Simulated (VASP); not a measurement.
Output of a VASP run:

File OUTCAR:
```
 ion  position               nearest neighbor table
   1  0.000  0.000  0.000-   2 2.39   3 2.39   2 2.39   3 2.39   3 2.39   3 2.39   2 2.39   2 2.39
                             3 2.39   3 2.39   2 2.39   2 2.39
   2  0.333  0.667  0.500-   3 1.74   3 1.74   3 1.74   1 2.39   1 2.39   1 2.39   1 2.39   1 2.39
                             1 2.39
   3  0.667  0.333  0.500-   2 1.74   2 1.74   2 1.74   1 2.39   1 2.39   1 2.39   1 2.39   1 2.39
                             1 2.39
  LATTYP: Found a hexagonal cell.
 ALAT       =     3.0063210426
 C/A-ratio  =     1.0950983460
 Subroutine PRICEL returns:
 Original cell was already a primitive cell.
 Subroutine GETGRP returns: Found 24 space group operations
The static configuration has the point symmetry D_6h.
The dynamic configuration has the point symmetry D_6h.
 Subroutine INISYM returns: Found 24 space group operations
 Subroutine IBZKPT returns following result:
 Found    126 irreducible k-points:

 Following reciprocal coordinates:
            Coordinates               Weight
  0.000000  0.000000  0.000000      1.000000
  0.076923 -0.000000  0.000000      6.000000
  0.153846 -0.000000  0.000000      6.000000
  0.230769 -0.000000  0.000000      6.000000
  0.307692 -0.000000  0.000000      6.000000
  0.384615 -0.000000  0.000000      6.000000
  0.461538 -0.000000  0.000000      6.000000
  0.076923  0.076923  0.000000      6.000000
  0.153846  0.076923  0.000000     12.000000
  0.230769  0.076923  0.000000     12.000000
  0.307692  0.076923  0.000000     12.000000
  0.384615  0.076923  0.000000     12.000000
  0.461538  0.076923  0.000000      6.000000
  0.153846  0.153846  0.000000      6.000000
  0.230769  0.153846  0.000000     12.000000
  0.307692  0.153846  0.000000     12.000000
  0.384615  0.153846  0.000000     12.000000
  0.230769  0.230769  0.000000      6.000000
  0.307692  0.230769  0.000000     12.000000
  0.384615  0.230769  0.000000      6.000000
  0.307692  0.307692  0.000000      6.000000
  0.000000  0.000000  0.100000      2.000000
  0.076923 -0.000000  0.100000     12.000000
  0.153846 -0.000000  0.100000     12.000000
  0.230769 -0.000000  0.100000     12.000000
  0.307692 -0.000000  0.100000     12.000000
  0.384615 -0.000000  0.100000     12.000000
  0.461538 -0.000000  0.100000     12.000000
  0.076923  0.076923  0.100000     12.000000
  0.153846  0.076923  0.100000     24.000000
  0.230769  0.076923  0.100000     24.000000
  0.307692  0.076923  0.100000     24.000000
  0.384615  0.076923  0.100000     24.000000
  0.461538  0.076923  0.100000     12.000000
  0.153846  0.153846  0.100000     12.000000
  0.230769  0.153846  0.100000     24.000000
  0.307692  0.153846  0.100000     24.000000
  0.384615  0.153846  0.100000     24.000000
  0.230769  0.230769  0.100000     12.000000
  0.307692  0.230769  0.100000     24.000000
   k-points           NKPTS =    126   k-points in BZ     NKDIM =    126   number of bands    NBANDS=      8
   number of dos      NEDOS =    601   number of ions     NIONS =      3
   total plane-waves  NPLWV =  13824
   dimension x,y,z NGX =    24 NGY =   24 NGZ =   24
   dimension x,y,z NGXF=    48 NGYF=   48 NGZF=   48
   ions per type =               1   2
   PREC   = accura    normal or accurate (medium, high low for compatibility)
   ISTART =      0    job   : 0-new  1-cont  2-samecut
   ICHARG =      2    charge: 1-file 2-atom 10-const
   ISPIN  =      1    spin polarized calculation?
   LNONCOLLINEAR =      F non collinear calculations
   LSORBIT =      F    spin-orbit coupling
   INIWAV =      1    electr: 0-lowe 1-rand  2-diag
   ENCUT  =  520.0 eV  38.22 Ry    6.18 a.u.   5.59  5.59  6.12*2*pi/ulx,y,z
   NELM   =    100;   NELMIN=  2; NELMDL= -5     # of ELM steps
   EDIFF  = 0.1E-06   stopping-criterion for ELM
   LREAL  =      F    real-space projection
   NLSPLINE    = F    spline interpolate recip. space projectors
   LMAXMIX     =    2 max onsite mixed and CHGCAR
...
```

File OSZICAR:
```
       N       E                     dE             d eps       ncg     rms          rms(c)
DAV:   1     0.656878605657E+01    0.65688E+01   -0.38918E+03  2128   0.872E+02
DAV:   2    -0.185460508277E+02   -0.25115E+02   -0.24608E+02  2896   0.124E+02
DAV:   3    -0.188428147292E+02   -0.29676E+00   -0.29594E+00  2736   0.164E+01
DAV:   4    -0.188438585235E+02   -0.10438E-02   -0.10775E-02  3264   0.747E-01
DAV:   5    -0.188438595286E+02   -0.10052E-05   -0.92235E-06  2744   0.130E-02    0.552E+00
DAV:   6    -0.174743214006E+02    0.13695E+01   -0.30716E+00  2280   0.103E+01    0.256E+00
DAV:   7    -0.172870900813E+02    0.18723E+00   -0.95755E-01  2704   0.574E+00    0.898E-01
DAV:   8    -0.172844787331E+02    0.26113E-02   -0.14015E-02  2200   0.132E+00    0.172E-01
DAV:   9    -0.172844408555E+02    0.37878E-04   -0.12426E-03  2896   0.224E-01    0.676E-02
DAV:  10    -0.172844279505E+02    0.12905E-04   -0.26837E-05  2648   0.481E-02    0.192E-02
DAV:  11    -0.172844248962E+02    0.30543E-05   -0.19336E-06  2920   0.129E-02    0.425E-03
DAV:  12    -0.172844246832E+02    0.21299E-06   -0.24571E-08  1968   0.159E-03    0.138E-03
DAV:  13    -0.172844246011E+02    0.82062E-07   -0.36892E-09  1624   0.639E-04
   1 F= -.17284425E+02 E0= -.17284425E+02  d E =0.000000E+00
```

**OUTCAR**
```
------------------------ aborting loop because EDIFF is reached ----------------------------------------
  FORCE on cell =-STRESS in cart. coord.  units (eV):
  Direction    XX          YY          ZZ          XY          YZ          ZX
  --------------------------------------------------------------------------------------
  Total        0.0917320      0.0917320     -0.2641463      0.0000000     -0.0000000      0.0000000
  in kB        5.7035014      5.7034994    -16.4234799      0.0000000     -0.0000000      0.0000000
  external PRESSURE =      -1.6721597 kB  Pullay stress =       0.0000000 kB
  volume of cell :       25.77
      direct lattice vectors                 reciprocal lattice vectors
     1.503160722 -2.603550279  0.000000000     0.332632428 -0.192045456  0.000000000
     1.503160722  2.603550279  0.000000000     0.332632428  0.192045456  0.000000000
     0.000000000  0.000000000  3.292217201     0.000000000  0.000000000  0.303746666
 POSITION                                       TOTAL-FORCE (eV/Angst)
 -----------------------------------------------------------------------------------
      0.00000      0.00000      0.00000         0.000000      0.000000      0.000000
      1.50316      0.86785      1.64611        -0.000000     -0.000000      0.000000
      1.50316     -0.86785      1.64611        -0.000000      0.000000      0.000000
 -----------------------------------------------------------------------------------
    total drift:                                0.000000     -0.000000      0.000000
  FREE ENERGIE OF THE ION-ELECTRON SYSTEM (eV)
  ---------------------------------------------------
  free  energy   TOTEN  =       -17.2844246011 eV

  energy  without entropy=      -17.2844246011  energy(sigma->0) =      -17.28442460

 total charge

# of ion       s       p       d       tot
------------------------------------------
    1        0.356   0.346   0.000   0.702
    2        0.673   1.336   0.000   2.010
    3        0.673   1.336   0.000   2.010
--------------------------------------------------
tot          1.703   3.019   0.000   4.722
```
(Selected blocks of OUTCAR.)

**POSCAR**
```
AlB2
1
    1.5031607221    -2.6035502789     0.0000000000
    1.5031607221     2.6035502789    -0.0000000000
   -0.0000000000     0.0000000000     3.2922172012
Al B
1 2
Direct
  1.0000000000   1.0000000000   1.0000000000
  0.3333330000   0.6666670000   0.5000000000
  0.6666670000   0.3333330000   0.5000000000
```

Reconstruct the remaining input files.

Several could match; the one computed here: the input of the run itself, PBE GGA, plane waves, VASP's PBE PAW potentials (set 64).

**INCAR**
```
SYSTEM = AlB2
PREC = Accurate; ENCUT = 520; LREAL = .FALSE.
LASPH = .TRUE.
EDIFF = 1E-7; NELM = 100; ALGO = Normal
ISMEAR = -5
GGA = PE
ISIF = 2
LWAVE = .FALSE.; LCHARG = .TRUE.; LORBIT = 11
NEDOS = 601
LEFG = .TRUE.
```

KPOINTS:
```
Regular mesh
0
gamma
13 13 10
0 0 0
```

POTCAR, in this order: Al B (PBE.64 set). Program: vasp_std.

For a metal the tetrahedron method with Blöchl corrections gives inexact stress and forces.

The compound is AlB2 in the AlB2 type structure. It was relaxed first. The electron count is odd and the run is not spin-polarised, which forces a metal.
